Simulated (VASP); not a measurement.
All values below come from PBEsol GGA, VASP's PBE PAW potentials (set 64) (plane waves; VASP).

VASP ran on this input.

File KPOINTS:
```
Regular mesh
0
G
7 7 7
```

### INCAR
```
SYSTEM = Li2Se
PREC = Accurate; ENCUT = 620; LREAL = .FALSE.
LASPH = .TRUE.
EDIFF = 1E-6; NELM = 100; ALGO = Normal
LMAXMIX = 4
ISMEAR = 0; SIGMA = 0.05
GGA = PS
IBRION = 2; NSW = 40; ISIF = 3
EDIFFG = -0.02; PSTRESS = 100
LWAVE = .FALSE.; LCHARG = .FALSE.
```

File POSCAR:
```
Li2Se
1.0
  0.0000000000   2.7865676425   2.7865676425
  2.7865676425   0.0000000000   2.7865676425
  2.7865676425   2.7865676425   0.0000000000
Li Se
2 1
Cart
  1.3932838213   1.3932838213   1.3932838213
  4.1798514638   4.1798514638   4.1798514638
  0.0000000000   0.0000000000   0.0000000000
```

POTCAR, in this order: Li_sv Se (PBE.64 set). Program: vasp_std.

What does the run give for the energy per atom (σ→0), without the PV term?

```json
{
 "energy per atom (σ→0)": "-3768 meV/atom"
}
```

OSZICAR:
```
...
DAV:   7    -0.113022927895E+02    0.27002E-01   -0.15043E-01   564   0.198E+00    0.718E-01
DAV:   8    -0.113044956552E+02   -0.22029E-02   -0.15496E-02   508   0.998E-01    0.189E-01
DAV:   9    -0.113044523390E+02    0.43316E-04   -0.78015E-04   572   0.167E-01    0.852E-02
DAV:  10    -0.113045295796E+02   -0.77241E-04   -0.14270E-04   446   0.106E-01    0.276E-02
DAV:  11    -0.113045306422E+02   -0.10627E-05   -0.10566E-05   550   0.328E-02    0.830E-03
DAV:  12    -0.113045317238E+02   -0.10816E-05   -0.10311E-06   418   0.958E-03    0.164E-03
DAV:  13    -0.113045316659E+02    0.57914E-07   -0.55961E-08   226   0.275E-03
   1 F= -.86035093E+01 E0= -.86035093E+01  d E =-.860351E+01
```

The compound is Li2Se in the antifluorite structure. It was relaxed first under an external pressure of 10 GPa. With PSTRESS set, F and E0 in the last line of OSZICAR are enthalpies, which include the PV term; the DAV lines give the energy without it.
